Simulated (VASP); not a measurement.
All values below come from PBE GGA, VASP's PBE PAW potentials (set 64) (plane waves; VASP).

VASP input:

INCAR:
```
SYSTEM = C62Si
PREC = Normal
ENCUT = 400
EDIFF = 1E-5
NELM = 100
ALGO = Fast
LREAL = Auto
LASPH = .TRUE.
ISMEAR = 0
SIGMA = 0.05
GGA = PE
LWAVE = .FALSE.
LCHARG = .FALSE.
NELMIN = 4
ISYM = 0
NELECT = 254.0
IBRION = 2
ISIF = 2
NSW = 70
EDIFFG = -0.03
```

**POSCAR**
```
C62Si
1.0
  7.1465551589   0.0000000000   0.0000000000
  0.0000000000   7.1465551589   0.0000000000
  0.0000000000   0.0000000000   7.1465551589
C Si
62 1
Cartesian
  3.5732775795   0.0000000000   0.0000000000
  4.4173143299   0.8742595323   0.9391573997
  5.3612313353   1.7684365137   0.0039234588
  6.2253141730   2.7106597856   0.8775183614
  5.3638112417  -0.0494970410   1.8039834791
  6.2241850173   0.9366489588   2.6673588078
  0.0000000000   0.0000000000   0.0000000000
  0.8933193949   0.8933193949   0.8933193949
  1.7866387897   1.7866387897   0.0000000000
  2.6956877525   2.6481059882   0.8754958863
  3.6120976671   3.5315416973   0.0246984946
  4.4227528584   4.4897875458   0.9176105358
  5.3599163692   5.3599163692   0.0000000000
  6.2532357640   6.2532357640   0.8933193949
  1.7866387897   0.0000000000   1.7866387897
  2.7299268983   0.8720726864   2.6761276310
  3.5968469184   1.8310832163   1.7541219638
  5.3311086053   3.5364585273   1.7574522585
  6.3028900293   4.4412195569   2.6408951141
  3.5735134158  -0.0043951314   3.5967683063
  4.4787103853   0.9054470990   4.4315502678
  5.3637540693   1.7486048232   3.5385167352
  6.2482474685   2.6728545088   4.4900019425
  5.3599163692   0.0000000000   5.3599163692
  6.2532357640   0.8933193949   6.2532357640
  0.0000000000   3.5732775795   0.0000000000
  0.8933193949   4.4665969743   0.8933193949
  1.7866387897   5.3599163692   0.0000000000
  2.6799581846   6.2532357640   0.8933193949
  0.0000000000   1.7866387897   1.7866387897
  0.8933193949   2.6799581846   2.6799581846
  1.7720240844   3.5671815679   1.8142387857
  2.6928505701   4.4263261360   2.6951446143
  3.6202233003   5.3335670203   1.7758903708
  4.4665969743   6.2532357640   2.6799581846
  0.0000000000   0.0000000000   3.5732775795
  0.8933193949   0.8933193949   4.4665969743
  1.8292822844   1.7668213923   3.5706833799
  2.7040349289   2.6950517091   4.4433206442
  4.4241464367   4.4371746067   4.5054956740
  5.3511689857   5.3303153377   3.5579410721
  6.2532357640   6.2532357640   4.4665969743
  1.7866387897   0.0000000000   5.3599163692
  2.6799581846   0.8933193949   6.2532357640
  3.5707119661   1.7518207730   5.3651405010
  4.4665969743   2.6799581846   6.2532357640
  5.4058043999   3.5427903751   5.3615815165
  6.2532357640   4.4665969743   6.2532357640
  0.0000000000   5.3599163692   1.7866387897
  0.8933193949   6.2532357640   2.6799581846
  0.0000000000   3.5732775795   3.5732775795
  0.8933193949   4.4665969743   4.4665969743
  1.7866387897   5.3599163692   3.5732775795
  2.6799581846   6.2532357640   4.4665969743
  0.0000000000   1.7866387897   5.3599163692
  0.8933193949   2.6799581846   6.2532357640
  1.7866387897   3.5732775795   5.3599163692
  2.6799581846   4.4665969743   6.2532357640
  3.5732775795   5.3599163692   5.3599163692
  4.4665969743   6.2532357640   6.2532357640
  0.0000000000   5.3599163692   5.3599163692
  0.8933193949   6.2532357640   6.2532357640
  3.5621861258   3.6138700128   3.5964038319
```

File KPOINTS:
```
Automatic
0
gamma
 1 1 1
0 0 0
```

POTCAR, in this order: C Si (PBE.64 set). Program: vasp_gam.

The cell is charged, with a uniform compensating background. The supercell is sampled at Γ alone, which is coarse: total energies, pressure and levels can be off, energies of defects by several tenths of an eV.

Q: Estimate the energy per atom (σ→0).

A: 
The energy per atom (σ→0) is -8.527 eV/atom.

OSZICAR:
```
...
RMM:   4    -0.537195096188E+03   -0.52756E-06   -0.59443E-06   185   0.581E-03
  17 F= -.53719510E+03 E0= -.53719510E+03  d E =-.348435E-02
       N       E                     dE             d eps       ncg     rms          rms(c)
DAV:   1    -0.537195571917E+03   -0.47626E-03   -0.10907E-01   344   0.935E-01    0.654E-02
RMM:   2    -0.537195686882E+03   -0.11497E-03   -0.17290E-03   320   0.117E-01    0.383E-02
RMM:   3    -0.537195692194E+03   -0.53116E-05   -0.28537E-04   323   0.431E-02    0.165E-02
RMM:   4    -0.537195694830E+03   -0.26361E-05   -0.49672E-05   252   0.168E-02
  18 F= -.53719569E+03 E0= -.53719569E+03  d E =-.598642E-03
```

The cell is a supercell with a defect, built from C (diamond): Si_C-vac_C, charge -2. The run is not spin-polarised, so no state with unpaired spins was tried.
